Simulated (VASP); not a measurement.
Computed with LDA (Ceperley-Alder, Perdew-Zunger) with spin-orbit coupling, VASP's LDA PAW potentials (set 64) (plane waves; VASP).

VASP ran on this input.

### KPOINTS
```
Automatic
0
gamma
  8 8 5
```

INCAR:
```
SYSTEM = CoAs
PREC = Accurate
ENCUT = 300
EDIFF = 1E-6
NELM = 100
ALGO = Normal
LREAL = .FALSE.
LASPH = .TRUE.
ISMEAR = 0
SIGMA = 0.2
LMAXMIX = 4
LWAVE = .FALSE.
LCHARG = .FALSE.
ISIF = 2
LSORBIT = .TRUE.
LNONCOLLINEAR = .TRUE.
MAGMOM = 0.0 0.0 0.0 0.0 0.0 0.0 0.0 0.0 0.0 0.0 0.0 0.0
GGA_COMPAT = .FALSE.
LORBIT = 11
```

File POSCAR:
```
CoAs
1
    1.7785140000    -3.0726310000     0.0000000000
    1.7785140000     3.0726310000     0.0000000000
    0.0000000000     0.0000000000     5.0087980000
Co As
2 2
Direct
  0.0000000000   0.0000000000   0.5000000000
  0.0000000000   0.0000000000   0.0000000000
  0.3338300000   0.6661700000   0.2500000000
  0.6661700000   0.3338300000   0.7500000000
```

POTCAR, in this order: Co As (LDA.64 set). Program: vasp_ncl.

What VASP printed:

### OUTCAR
```
 ion  position               nearest neighbor table
   1  0.000  0.000  0.500-   4 2.40   3 2.40   4 2.40   3 2.40   3 2.40   4 2.40   2 2.50   2 2.50
  LATTYP: Found a base centered orthorhombic cell.
 ALAT       =     3.5570280000
 B/A-ratio  =     1.7276394788
 C/A-ratio  =     1.4081412910
 Subroutine PRICEL returns:
 Original cell was already a primitive cell.
 Subroutine GETGRP returns: Found  8 space group operations
The static configuration has the point symmetry C_2h.
 The point group associated with its full space group is D_2h.
The dynamic configuration has the point symmetry C_2h.
The overall configuration has the point symmetry C_2h.
 Subroutine INISYM returns: Found  8 space group operations
 Subroutine IBZKPT returns following result:
 Found     63 irreducible k-points:

 Following reciprocal coordinates:
            Coordinates               Weight
  0.000000  0.000000  0.000000      1.000000
  0.125000  0.000000  0.000000      4.000000
  0.250000  0.000000  0.000000      4.000000
  0.375000 -0.000000  0.000000      4.000000
  0.500000  0.000000  0.000000      2.000000
  0.125000  0.125000  0.000000      2.000000
...
```

### OSZICAR
```
       N       E                     dE             d eps       ncg     rms          rms(c)
DAV:   1     0.157445192262E+03    0.15745E+03   -0.82817E+03  4536   0.109E+03
DAV:   2    -0.160056582067E+02   -0.17345E+03   -0.16795E+03  4540   0.308E+02
DAV:   3    -0.299562787996E+02   -0.13951E+02   -0.13203E+02  5336   0.990E+01
DAV:   4    -0.305511148099E+02   -0.59484E+00   -0.58744E+00  5076   0.203E+01
DAV:   5    -0.305704995438E+02   -0.19385E-01   -0.19367E-01  5716   0.349E+00    0.152E+01
DAV:   6    -0.336814625821E+02   -0.31110E+01   -0.39077E+01  5828   0.106E+02    0.191E+01
DAV:   7    -0.285711827750E+02    0.51103E+01   -0.19260E+01  5036   0.816E+01    0.365E+00
DAV:   8    -0.286687639854E+02   -0.97581E-01   -0.22233E+00  4692   0.861E+00    0.211E+00
DAV:   9    -0.286214499520E+02    0.47314E-01   -0.11714E-01  5564   0.584E+00    0.495E-01
DAV:  10    -0.286183064296E+02    0.31435E-02   -0.15871E-02  5168   0.882E-01    0.229E-01
DAV:  11    -0.286180959410E+02    0.21049E-03   -0.18356E-03  6504   0.345E-01    0.864E-02
DAV:  12    -0.286179604223E+02    0.13552E-03   -0.27095E-04  4804   0.172E-01    0.497E-02
DAV:  13    -0.286179102513E+02    0.50171E-04   -0.18925E-04  6332   0.101E-01    0.211E-02
DAV:  14    -0.286179100598E+02    0.19152E-06   -0.21481E-05  4752   0.491E-02    0.522E-03
DAV:  15    -0.286179099029E+02    0.15686E-06   -0.60025E-07  2396   0.116E-02
   1 F= -.28617910E+02 E0= -.28591788E+02  d E =-.522444E-01  mag=     0.0000    -0.0000    -0.0000
```

OUTCAR:
```
------------------------ aborting loop because EDIFF is reached ----------------------------------------
  FORCE on cell =-STRESS in cart. coord.  units (eV):
  Direction    XX          YY          ZZ          XY          YZ          ZX
  --------------------------------------------------------------------------------------
  Total       -3.3574940     -3.2853412     -3.5564919      0.0000000      0.0000000      0.0000000
  in kB      -98.2640406    -96.1523383   -104.0881276      0.0000000      0.0000000      0.0000000
  external PRESSURE =     -99.5015022 kB  Pullay stress =       0.0000000 kB
  volume of cell :       54.74
      direct lattice vectors                 reciprocal lattice vectors
     1.778514000 -3.072631000  0.000000000     0.281133576 -0.162726992  0.000000000
     1.778514000  3.072631000  0.000000000     0.281133576  0.162726992  0.000000000
     0.000000000  0.000000000  5.008798000     0.000000000  0.000000000  0.199648698
 POSITION                                       TOTAL-FORCE (eV/Angst)
 -----------------------------------------------------------------------------------
      0.00000      0.00000      2.50440         0.000000      0.000000      0.000000
      0.00000      0.00000      0.00000         0.000000      0.000000      0.000000
      1.77851      1.02116      1.25220         0.000000      0.010944      0.000000
      1.77851     -1.02116      3.75660         0.000000     -0.010944     -0.000000
 -----------------------------------------------------------------------------------
    total drift:                               -0.000000      0.000000      0.000000
  FREE ENERGIE OF THE ION-ELECTRON SYSTEM (eV)
  ---------------------------------------------------
  free  energy   TOTEN  =       -28.6179099029 eV

  energy  without entropy=      -28.5656655459  energy(sigma->0) =      -28.59178772

 total charge

# of ion       s       p       d       tot
------------------------------------------
    1        0.441   0.518   7.508   8.467
    2        0.441   0.518   7.508   8.467
    3        1.215   1.486   0.093   2.794
    4        1.215   1.486   0.093   2.794
--------------------------------------------------
tot          3.311   4.008  15.203  22.522

 magnetization (x)

# of ion       s       p       d       tot
------------------------------------------
    1        0.000  -0.000  -0.000  -0.000
    2       -0.000   0.000   0.000   0.000
    3        0.000   0.000   0.000   0.000
    4        0.000   0.000   0.000   0.000
--------------------------------------------------
tot         -0.000   0.000  -0.000  -0.000

 magnetization (y)

# of ion       s       p       d       tot
------------------------------------------
    1        0.000   0.000   0.000   0.000
    2        0.000   0.000   0.000   0.000
    3        0.000   0.000   0.000   0.000
    4        0.000   0.000   0.000   0.000
--------------------------------------------------
tot          0.000   0.000   0.000   0.000

 magnetization (z)

# of ion       s       p       d       tot
------------------------------------------
    1        0.000   0.000   0.000   0.000
    2        0.000   0.000   0.000   0.000
    3        0.000   0.000   0.000   0.000
    4        0.000   0.000   0.000   0.000
--------------------------------------------------
tot          0.000   0.000   0.000   0.000

 Ion:    1  E_soc:     -0.0165902

 Ion:    2  E_soc:     -0.0165902

 Ion:    3  E_soc:     -0.0248155

 Ion:    4  E_soc:     -0.0248155
```
(Selected blocks of OUTCAR.)

At this cut-off the stress carries a Pulay error, which pulls relaxed volumes low.

The structure comes from a computed database's CoAs entry (Cmcm); how it stands against other phases isn't given here. The cell was not relaxed at this level. The run is one of a series of settings (GGA_COMPAT = .FALSE., LNONCOLLINEAR = .TRUE., LSORBIT = .TRUE., MAGMOM = 0.0 0.0 0.0 0.0 0.0 0.0 0.0 0.0 0.0 0.0 0.0 0.0, program vasp_ncl against the base run), some of them coarse on purpose.
